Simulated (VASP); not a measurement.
# YSi2 (P6/mmm) in VASP: relaxation of cell and atoms with PBEsol

Aim: the relaxation of cell and atoms of YSi2 with PBEsol.

All numbers are computed with VASP 6.6.1; they aren't measurements. Logs are shortened: lines on timing, memory, paths and dates and some standing lists are left out, and cuts for length are marked.

## Step 1: The cell of the first run

The structure is hexagonal, space group P6/mmm (No. 191). The conventional cell has a = 3.820 Å, b = 3.820 Å, c = 4.202 Å, α = 90.00°, β = 90.00°, γ = 120.00°. Within 4.0 Å of Y (site symmetry 6/mmm) lie 12 Si at 3.05 Å and 6 Y at 3.82 Å. Within 2.9 Å of Si (site symmetry -6m2) lie 3 Si at 2.21 Å.

## Step 2: Relaxation of cell and atoms, PBEsol

INCAR

```
SYSTEM = YSi2
  PREC = Accurate
  ENCUT = 600
  EDIFF = 1E-7
  ISMEAR = -1
  SIGMA = 0.05
  LREAL = .FALSE.
  LASPH = .TRUE.
  NELM = 60
  ALGO = Normal
  ISIF = 3
  LWAVE = .FALSE.
  LCHARG = .FALSE.
  GGA = PS
  IBRION = 2
  NSW = 60
  EDIFFG = -0.01
```

KPOINTS

```
regular mesh
0
G
  6 6 5
  0 0 0
```

POSCAR

```
YSi2
1.0
    3.8200000000      0.0000000000      0.0000000000
   -1.9100000000      3.3082170425      0.0000000000
    0.0000000000      0.0000000000      4.2020000000
Y Si
1 2
Direct
    0.0000000000      0.0000000000      0.0000000000
    0.3333333333      0.6666666667      0.5000000000
    0.6666666667      0.3333333333      0.5000000000
```

Potentials or basis: VASP PAW PBE potentials, release 64 (Y_sv, Si).

On the command line:

```sh
> cat potpaw_PBE.64/Y_sv/POTCAR potpaw_PBE.64/Si/POTCAR > POTCAR
> mpirun -np 1 vasp_std > vasp.out
```

OUTCAR:

```text
SYSTEM = YSi2
   PREC = Accurate
   ENCUT = 600
   EDIFF = 1E-7
   ISMEAR = -1
   LREAL = .FALSE.
   LASPH = .TRUE.
   NELM = 60
   ISIF = 3
   GGA = PS
   IBRION = 2
   NSW = 60
   EDIFFG = -0.01

 ion  position               nearest neighbor table
   1  0.000  0.000  0.000-   2 3.05   3 3.05   2 3.05   3 3.05   3 3.05   3 3.05   2 3.05   2 3.05
                             3 3.05   3 3.05   2 3.05   2 3.05
   2  0.333  0.667  0.500-   3 2.21   3 2.21   3 2.21   1 3.05   1 3.05   1 3.05   1 3.05   1 3.05
                             1 3.05
   3  0.667  0.333  0.500-   2 2.21   2 2.21   2 2.21   1 3.05   1 3.05   1 3.05   1 3.05   1 3.05
                             1 3.05

  LATTYP: Found a hexagonal cell.
 ALAT       =     3.8200000000
 C/A-ratio  =     1.1000000000

  Lattice vectors:

 A1 = (   3.8200000000,   0.0000000000,   0.0000000000)
 A2 = (  -1.9100000000,   3.3082170425,   0.0000000000)
 A3 = (   0.0000000000,   0.0000000000,   4.2020000000)

Analysis of symmetry for initial positions (statically):
=====================================================================
 Subroutine PRICEL returns:
 Original cell was already a primitive cell.

 Routine SETGRP: Setting up the symmetry group for a
 hexagonal supercell.

 Subroutine GETGRP returns: Found 24 space group operations
 (whereof 24 operations were pure point group operations)
 out of a pool of 24 trial point group operations.

The static configuration has the point symmetry D_6h.

Analysis of symmetry for dynamics (positions and initial velocities):
=====================================================================
 Subroutine PRICEL returns:
 Original cell was already a primitive cell.

 Routine SETGRP: Setting up the symmetry group for a
 hexagonal supercell.

 Subroutine GETGRP returns: Found 24 space group operations
 (whereof 24 operations were pure point group operations)
 out of a pool of 24 trial point group operations.

The dynamic configuration has the point symmetry D_6h.

 Subroutine INISYM returns: Found 24 space group operations
 (whereof 24 operations are pure point group operations),
 and found     1 'primitive' translations

----------------------------------------------------------------------------------------

                                     Primitive cell

  volume of cell :      53.1023

  direct lattice vectors                    reciprocal lattice vectors
[... 92 lines left out ...]
   ISYM   =      2    0-nonsym 1-usesym 2-fastsym
   POTIM  = 0.5000    time-step for ionic-motion
   TEBEG  =    0.0;   TEEND  =   0.0 temperature during run
   PSTRESS=    0.0 pullay stress
   NELECT =      19.0000    total number of electrons
   NUPDOWN=      -1.0000    fix difference up-down
   EMIN   =  10.00;   EMAX   =-10.00  energy-range for DOS
   EFERMI =   0.00;   METHOD = LEGACY
   ISMEAR =    -1;   SIGMA  =   0.05  broadening in eV -4-tet -1-fermi 0-gaus
   EFERMI_NEDOS =   21; number of points for ismear=-14 and -15
   IALGO  =     38    algorithm
   IMIX   =      4    mixing-type and parameters
     AMIX     =   0.40;   BMIX     =  1.00
     AMIX_MAG =   1.60;   BMIX_MAG =  1.00
  volume/ion in A,a.u.               =      17.70       119.45
  Fermi-wavevector in a.u.,A,eV,Ry     =   1.162220  2.196277 18.378132  1.350755
  Thomas-Fermi vector in A             =   2.298783
   LORBIT       =      0    0 simple, 1 ext, 2 COOP (PROOUT), +10 PAW based schemes
   GGA     = PS    functional components
   LHFCALC =     F    Hartree Fock is set to
   AEXX    =    0.0000 exact exchange contribution
   IVDW    =     0    specifies the selected vdW correction
   LEPSILON=     F    determine dielectric tensor
   LRPA    =     F    only Hartree local field effects (RPA)
 conjugate gradient relaxation of ions
 non-spin polarized calculation
  energy-cutoff  :      600.00
  volume of cell :       53.10
 maximum number of plane-waves:      1835
 NGX is ok and might be reduce to    32
   NGX = 15   NGY = 15   NGZ = 17

--------------------------------------- Ionic step        1  -------------------------------------------

 number of electron      19.0000000 magnetization

 Free energy of the ion-electron system (eV)
  ---------------------------------------------------
  ext. energy  EPLUGINS =         0.00000000
  ---------------------------------------------------
  free energy    TOTEN  =       -19.87593536 eV

  energy without entropy =      -19.86183605  energy(sigma->0) =      -19.86888570

------------------------ aborting loop because EDIFF is reached ----------------------------------------

  FORCE on cell =-STRESS in cart. coord.  units (eV):
  Direction    XX          YY          ZZ          XY          YZ          ZX
  --------------------------------------------------------------------------------------
  -------------------------------------------------------------------------------------
  Total        4.9967393      4.9967393     -1.4027968      0.0000000     -0.0000000      0.0000000
  in kB      150.7592155    150.7592155    -42.3245104      0.0000000     -0.0000000      0.0000000
  external PRESSURE =      86.3979735 kB  Pullay stress =       0.0000000 kB
[... 92 lines left out ...]
  FREE ENERGIE OF THE ION-ELECTRON SYSTEM (eV)
  ---------------------------------------------------
  free  energy   TOTEN  =       -20.1279231484 eV

  energy  without entropy=      -20.1163420034  energy(sigma->0) =      -20.12213258

[... ionic steps 4 to 7 ...]

--------------------------------------- Ionic step        8  -------------------------------------------

 number of electron      19.0000001 magnetization

------------------------ aborting loop because EDIFF is reached ----------------------------------------
[... 69 lines left out ...]
--------------------------------------- Ionic step       10  -------------------------------------------

 number of electron      19.0000001 magnetization

 Free energy of the ion-electron system (eV)
  ---------------------------------------------------
  ext. energy  EPLUGINS =         0.00000000
  ---------------------------------------------------
  free energy    TOTEN  =       -20.17236759 eV

  energy without entropy =      -20.15685916  energy(sigma->0) =      -20.16461337

 E-fermi :   7.2817     XC(G=0): -10.7626

 val. band max:        7.2537817820   @ k =   0.1667  -0.0000   0.0000
 cond. band min:       7.3178962692   @ k =   0.1667  -0.0000   0.4000
 fundamental gap:      0.0641144872
 Fermi energy:         7.2817247737

 k-point     1 :       0.0000    0.0000    0.0000
  band No.  band energies     occupation
      1     -35.2693      2.00000
      2     -15.3362      2.00000
      3     -15.2764      2.00000
      4     -15.2764      2.00000
      5      -5.0670      2.00000
      6       3.7453      2.00000
      7       3.7453      2.00000
      8       4.9601      2.00000
      9       5.6915      2.00000
     10       6.1778      2.00000
     11       8.2350      0.00000
     12       8.2350      0.00000
     13       9.7617      0.00000
[... 348 lines left out ...]
  FREE ENERGIE OF THE ION-ELECTRON SYSTEM (eV)
  ---------------------------------------------------
  free  energy   TOTEN  =       -20.1723675899 eV

  energy  without entropy=      -20.1568591552  energy(sigma->0) =      -20.16461337

 reached required accuracy - stopping structural energy minimisation
```

CONTCAR:

```text
YSi2
   1.00000000000000
     4.0352243209848568    0.0000000000000000    0.0000000000000000
    -2.0176121604924284    3.4946067719924661    0.0000000000000000
    -0.0000000000000000   -0.0000000000000000    3.9615819905391678
  Y               Si
     1     2
Direct
     0.0000000000000000    0.0000000000000000    1.0000000000000000
     0.3333333332999970    0.6666666667000030    0.5000000000000000
     0.6666666667000030    0.3333333332999970    0.5000000000000000

  0.00000000E+00  0.00000000E+00  0.00000000E+00
  0.00000000E+00  0.00000000E+00  0.00000000E+00
  0.00000000E+00  0.00000000E+00  0.00000000E+00
```

Run time: 3 min. Hardware: 1 thread of Intel Xeon Platinum 8259CL at 2.50GHz (Skylake/Cascade Lake), shared host; peak memory 0.21 GiB.

What came out:

```yaml
Free_energy: -20.1724 eV
Relaxed_volume: 18.62 Å³/atom
Relaxed_cell: a = 4.035 Å, b = 4.035 Å, c = 3.962 Å, α = 90.00°, β = 90.00°, γ = 120.00°
Space_group_after_relaxing_to_0.1_Å: P6/mmm (No. 191)
Energy_gained_by_relaxing: 98.8 meV/atom
Ionic_steps: 10
Pressure_after_relaxing: 0.0 GPa
Band_gap_on_the_k_mesh: zero (an odd number of electrons rules out a gap without spin polarisation)
```

Step by step:
```tsv
step	energy change (eV)	largest force (eV/Å)	pressure (GPa)	volume (Å³)
1	0.0000	0.0000	8.64	53.10
2	-0.1955	0.0000	-6.52	60.58
3	-0.2520	0.0000	-2.40	57.94
4	-0.2942	0.0000	-0.39	56.26
5	-0.2963	0.0000	0.12	55.84
6	-0.2963	0.0000	0.20	55.78
7	-0.2963	0.0000	0.25	55.74
8	-0.2964	0.0000	-0.09	55.90
9	-0.2964	0.0000	0.05	55.84
10	-0.2964	0.0000	0.01	55.86
```

Final structure:
```yaml
crystal:
  lattice:
    - [4.03522, 0.00000, 0.00000]
    - [-2.01761, 3.49461, 0.00000]
    - [0.00000, 0.00000, 3.96158]
  atoms:
    - { symbol: Y, position: [0.00000, 0.00000, 0.00000] }
    - { symbol: Si, position: [0.33333, 0.66667, 0.50000] }
    - { symbol: Si, position: [0.66667, 0.33333, 0.50000] }
```

Caveat: the PAW data sets were made with another functional, which shifts forces and pressure a little.

The gap in the log of VASP goes by the Fermi energy; the results here count the filled bands.